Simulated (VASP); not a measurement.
Level of theory: PBE GGA, VASP's PBE PAW potentials (set 64) (plane waves; VASP).

VASP ran on this input.

File KPOINTS:
```
Automatic mesh
0
Gamma
16 16 16
0 0 0
```

### INCAR
```
ALGO = Normal
EDIFF = 1E-7
ENCUT = 480
GGA = PE
ISIF = 2
ISMEAR = 1
LASPH = .TRUE.
LCHARG = .FALSE.
LMAXMIX = 4
LREAL = .FALSE.
LWAVE = .FALSE.
NELM = 100
PREC = Accurate
SIGMA = 0.1
SYSTEM = Mo
```

### POSCAR
```
Mo
1
   -1.5800013705     1.5484013431     1.5800013705
    1.5800013705    -1.5484013431     1.5800013705
    1.5800013705     1.5484013431    -1.5800013705
Mo
1
Direct
  0.0000000000   0.0000000000   0.0000000000
```

POTCAR, in this order: Mo_sv (PBE.64 set). Program: vasp_std.

The run wrote:

OUTCAR:
```
 ion  position               nearest neighbor table
   1  0.000  0.000  0.000-
  LATTYP: Found a body centered tetragonal cell.
 ALAT       =     3.1600027410
 C/A-ratio  =     0.9800000000
 Subroutine PRICEL returns:
 Original cell was already a primitive cell.
 Subroutine GETGRP returns: Found 16 space group operations
The static configuration has the point symmetry D_4h.
The dynamic configuration has the point symmetry D_4h.
 Subroutine INISYM returns: Found 16 space group operations
 Subroutine IBZKPT returns following result:
 Found    349 irreducible k-points:

 Following reciprocal coordinates:
            Coordinates               Weight
  0.000000  0.000000  0.000000      1.000000
  0.062500  0.000000  0.000000      8.000000
  0.125000  0.000000  0.000000      8.000000
  0.187500 -0.000000  0.000000      8.000000
  0.250000  0.000000  0.000000      8.000000
  0.312500  0.000000 -0.000000      8.000000
  0.375000 -0.000000  0.000000      8.000000
  0.437500 -0.000000  0.000000      8.000000
  0.500000  0.000000  0.000000      4.000000
  0.000000  0.062500  0.000000      4.000000
  0.062500  0.062500  0.000000     16.000000
  0.125000  0.062500  0.000000     16.000000
  0.187500  0.062500  0.000000     16.000000
  0.250000  0.062500 -0.000000     16.000000
  0.312500  0.062500 -0.000000     16.000000
  0.375000  0.062500  0.000000     16.000000
  0.437500  0.062500  0.000000     16.000000
  0.500000  0.062500  0.000000     16.000000
 -0.437500  0.062500  0.000000     16.000000
 -0.375000  0.062500 -0.000000     16.000000
 -0.312500  0.062500  0.000000     16.000000
 -0.250000  0.062500  0.000000     16.000000
 -0.187500  0.062500 -0.000000     16.000000
 -0.125000  0.062500  0.000000      8.000000
  0.000000  0.125000  0.000000      4.000000
  0.062500  0.125000  0.000000     16.000000
  0.125000  0.125000  0.000000     16.000000
  0.187500  0.125000  0.000000     16.000000
  0.250000  0.125000  0.000000     16.000000
  0.312500  0.125000 -0.000000     16.000000
  0.375000  0.125000  0.000000     16.000000
  0.437500  0.125000 -0.000000     16.000000
  0.500000  0.125000 -0.000000     16.000000
 -0.437500  0.125000  0.000000     16.000000
 -0.375000  0.125000 -0.000000     16.000000
 -0.312500  0.125000  0.000000     16.000000
 -0.250000  0.125000  0.000000      8.000000
  0.000000  0.187500  0.000000      4.000000
  0.062500  0.187500  0.000000     16.000000
  0.125000  0.187500 -0.000000     16.000000
   k-points           NKPTS =    349   k-points in BZ     NKDIM =    349   number of bands    NBANDS=     11
   number of dos      NEDOS =    301   number of ions     NIONS =      1
   total plane-waves  NPLWV =   8000
   dimension x,y,z NGX =    20 NGY =   20 NGZ =   20
   dimension x,y,z NGXF=    40 NGYF=   40 NGZF=   40
   ions per type =               1
   PREC   = accura    normal or accurate (medium, high low for compatibility)
   ISTART =      0    job   : 0-new  1-cont  2-samecut
   ICHARG =      2    charge: 1-file 2-atom 10-const
   ISPIN  =      1    spin polarized calculation?
   LNONCOLLINEAR =      F non collinear calculations
   LSORBIT =      F    spin-orbit coupling
   INIWAV =      1    electr: 0-lowe 1-rand  2-diag
   ENCUT  =  480.0 eV  35.28 Ry    5.94 a.u.   4.86  4.86  4.86*2*pi/ulx,y,z
   NELM   =    100;   NELMIN=  2; NELMDL= -5     # of ELM steps
   EDIFF  = 0.1E-06   stopping-criterion for ELM
   LREAL  =      F    real-space projection
   NLSPLINE    = F    spline interpolate recip. space projectors
   LMAXMIX     =    4 max onsite mixed and CHGCAR
...
```

OSZICAR:
```
       N       E                     dE             d eps       ncg     rms          rms(c)
DAV:   1     0.846685527148E+02    0.84669E+02   -0.79720E+03  7748   0.123E+03
DAV:   2    -0.103595081098E+02   -0.95028E+02   -0.91794E+02  8347   0.330E+02
DAV:   3    -0.115725826607E+02   -0.12131E+01   -0.12047E+01  8944   0.373E+01
DAV:   4    -0.115757757931E+02   -0.31931E-02   -0.31929E-02  8379   0.222E+00
DAV:   5    -0.115757924763E+02   -0.16683E-04   -0.16684E-04  9028   0.156E-01    0.151E+01
DAV:   6    -0.110098064992E+02    0.56599E+00   -0.10010E+00  8347   0.122E+01    0.419E+00
DAV:   7    -0.109324607290E+02    0.77346E-01   -0.20575E-01  9020   0.517E+00    0.913E-01
DAV:   8    -0.109287603524E+02    0.37004E-02   -0.39669E-03  8119   0.907E-01    0.169E-01
DAV:   9    -0.109288224876E+02   -0.62135E-04   -0.10062E-04  8981   0.138E-01    0.746E-02
DAV:  10    -0.109288298659E+02   -0.73783E-05   -0.11494E-05  8293   0.448E-02    0.752E-03
DAV:  11    -0.109288301694E+02   -0.30349E-06   -0.31818E-07  9148   0.614E-03    0.108E-03
DAV:  12    -0.109288300502E+02    0.11921E-06   -0.11555E-08  4625   0.134E-03    0.107E-04
DAV:  13    -0.109288300590E+02   -0.87880E-08   -0.60854E-10  4271   0.359E-04
   1 F= -.10928830E+02 E0= -.10928895E+02  d E =0.193469E-03
```

**OUTCAR**
```
------------------------ aborting loop because EDIFF is reached ----------------------------------------
  FORCE on cell =-STRESS in cart. coord.  units (eV):
  Direction    XX          YY          ZZ          XY          YZ          ZX
  --------------------------------------------------------------------------------------
  Total        0.3587847      1.0597184      0.3587847      0.0000000     -0.0000000      0.0000000
  in kB       37.1780004    109.8101744     37.1780004      0.0000000     -0.0000000      0.0000000
  external PRESSURE =      61.3887250 kB  Pullay stress =       0.0000000 kB
  volume of cell :       15.46
      direct lattice vectors                 reciprocal lattice vectors
    -1.580001371  1.548401343  1.580001371     0.000000000  0.322913696  0.316455422
     1.580001371 -1.548401343  1.580001371     0.316455422  0.000000000  0.316455422
     1.580001371  1.548401343 -1.580001371     0.316455422  0.322913696  0.000000000
 POSITION                                       TOTAL-FORCE (eV/Angst)
 -----------------------------------------------------------------------------------
      0.00000      0.00000      0.00000        -0.000000     -0.000000      0.000000
 -----------------------------------------------------------------------------------
    total drift:                                0.000000     -0.000000     -0.000000
  FREE ENERGIE OF THE ION-ELECTRON SYSTEM (eV)
  ---------------------------------------------------
  free  energy   TOTEN  =       -10.9288300590 eV

  energy  without entropy=      -10.9290235281  energy(sigma->0) =      -10.92889455
```
(Selected blocks of OUTCAR.)

OUTCAR:
```
 val. band max:       12.7788454181   @ k =   0.3750  -0.2500   0.1250

 cond. band min:      12.7930497983   @ k =   0.1875  -0.0000   0.0000


 Fermi energy:        12.7800815039

 k-point     1 :       0.0000    0.0000    0.0000
  band No.  band energies     occupation
      1     -48.5042      2.00000
      2     -21.7482      2.00000
      3     -21.7482      2.00000
      4     -21.7397      2.00000
      5       5.4989      2.00000
      6      11.2345      2.00000
      7      11.4732      2.00000
      8      11.4732      2.00000
      9      14.2965     -0.00000
     10      14.6058     -0.00000
     11      27.4915      0.00000

 k-point     2 :       0.0625    0.0000    0.0000
  band No.  band energies     occupation
      1     -48.4938      2.00000
      2     -21.8033      2.00000
      3     -21.7667      2.00000
      4     -21.7445      2.00000
      5       5.6756      2.00000
      6      11.2100      2.00000
      7      11.4524      2.00000
      8      11.5609      2.00000
      9      14.2542     -0.00000
     10      14.5071     -0.00000
     11      27.7191      0.00000

 k-point     3 :       0.1250    0.0000    0.0000
  band No.  band energies     occupation
      1     -48.4642      2.00000
      2     -21.9696      2.00000
      3     -21.8190      2.00000
      4     -21.7471      2.00000
      5       6.1716      2.00000
      6      10.9646      2.00000
      7      11.3625      2.00000
      8      12.0161      2.00000
      9      14.0574     -0.00000
     10      14.4377     -0.00000
     11      28.0946      0.00000

 k-point     4 :       0.1875   -0.0000    0.0000
  band No.  band energies     occupation
      1     -48.4195      2.00000
      2     -22.2134      2.00000
      3     -21.8965      2.00000
      4     -21.7506      2.00000
      5       6.8663      2.00000
      6      10.5864      2.00000
      7      11.2051      2.00000
      8      12.7930      0.78254
      9      13.9189     -0.00000
...
```

The compound is Mo in the bcc structure. This cell was strained or had an atom moved on purpose.
